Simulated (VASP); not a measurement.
SnPbO₃ in VASP 6.6.1, single-point calculation

INCAR

```
NBANDS = 31
NSW = 0
ISIF = 2
IBRION = -1
LCHARG = .FALSE.
PREC = Accurate
NELM = 88
LASPH = .TRUE.
ENCUT = 520
SIGMA = 0.02
GGA = PE
LREAL = Auto
EDIFF = 1E-7
LWAVE = .FALSE.
ISMEAR = -1
```

KPOINTS

```
KPOINTS created by Atomic Simulation Environment
0
Gamma
6 6 6
0 0 0
```

POSCAR

```
Pb Sn O
 1.0000000000000000
     4.1978270017000003    0.0000000000000000    0.0000000000000000
     0.0000000000000000    4.1978270017000003    0.0000000000000000
     0.0000000000000000    0.0000000000000000    4.0006448864999999
 Pb  Sn  O
   1   1   3
Cartesian
  0.0000000000000000  0.0000000000000000  0.0000000000000000
  2.0989135008500002  2.0989135008500002  2.0003224432500000
  2.0989135008500002  2.0989135008500002  0.0000000000000000
  2.0989135008500002  0.0000000000000000  2.0003224432500000
  0.0000000000000000  2.0989135008500002  2.0003224432500000
```

The recommended PBE PAW datasets give the neutral cell 46 valence electrons.

Command

```
mpirun -np 1 vasp_std
```

Predict the outcome of this run.

It converged. Results: gap between bands v and c on the k mesh 0.95 eV; least direct gap on the k mesh 1.90 eV; pressure 0.0 GPa. Band v is the last that the valence electrons fill when counted band by band, and c is the next.

OSZICAR

```
N       E                     dE             d eps       ncg     rms          rms(c)
DAV:   1     0.558330321380E+03    0.55833E+03   -0.22565E+04  2648   0.210E+03
DAV:   2     0.496445726365E+02   -0.50869E+03   -0.47568E+03  2634   0.582E+02
DAV:   3    -0.304802562086E+02   -0.80125E+02   -0.78167E+02  2917   0.210E+02
DAV:   4    -0.345244210276E+02   -0.40442E+01   -0.40275E+01  2862   0.504E+01
DAV:   5    -0.346627625687E+02   -0.13834E+00   -0.13831E+00  3308   0.990E+00    0.143E+01
DAV:   6    -0.288935942384E+02    0.57692E+01   -0.19741E+01  3560   0.564E+01    0.529E+00
DAV:   7    -0.289629098792E+02   -0.69316E-01   -0.22634E+00  2741   0.893E+00    0.296E+00
DAV:   8    -0.289206748227E+02    0.42235E-01   -0.28751E-01  3214   0.446E+00    0.762E-01
DAV:   9    -0.289074197273E+02    0.13255E-01   -0.39370E-02  3830   0.233E+00    0.206E-01
DAV:  10    -0.289080665876E+02   -0.64686E-03   -0.11001E-02  3099   0.697E-01    0.110E-01
DAV:  11    -0.289084469428E+02   -0.38036E-03   -0.18106E-03  3434   0.620E-01    0.681E-02
DAV:  12    -0.289083354854E+02    0.11146E-03   -0.27394E-04  3864   0.210E-01    0.266E-02
DAV:  13    -0.289083223507E+02    0.13135E-04   -0.10622E-04  3536   0.115E-01    0.795E-03
DAV:  14    -0.289083231739E+02   -0.82321E-06   -0.14522E-05  3553   0.228E-02    0.514E-03
DAV:  15    -0.289083226575E+02    0.51639E-06   -0.33573E-07  2902   0.693E-03    0.315E-03
DAV:  16    -0.289083222331E+02    0.42440E-06   -0.39735E-07  2572   0.716E-03    0.604E-04
DAV:  17    -0.289083222098E+02    0.23291E-07   -0.98705E-08  1819   0.238E-03
   1 F= -.28908322E+02 E0= -.28908322E+02  d E =-.297177E-11
```

Standard output (part)

```
POSCAR found type information on POSCAR PbSnO
 POSCAR found :  3 types and       5 ions
|     You have a (more or less) 'small supercell' and for smaller cells       |
|     it is recommended to use the reciprocal-space projection scheme!        |
|     The real-space optimization is not efficient for small cells and it     |
|     is also less accurate ...                                               |
|     Therefore, set LREAL=.FALSE. in the INCAR file.                         |
 LDA part: xc-table for (Slater+PW92), standard interpolation
 POSCAR, INCAR and KPOINTS ok, starting setup
 WAVECAR not read
 entering main loop
```

On sound settings PBE gives a gap of 0.95 eV on its mesh and a pressure of 0.0 GPa for the intended cell.

The VASP run behind this (5 atoms in its input) needed 95 s (wall time) on one MPI rank of Intel Xeon Platinum 8488C. The host was shared, so the time is rough.
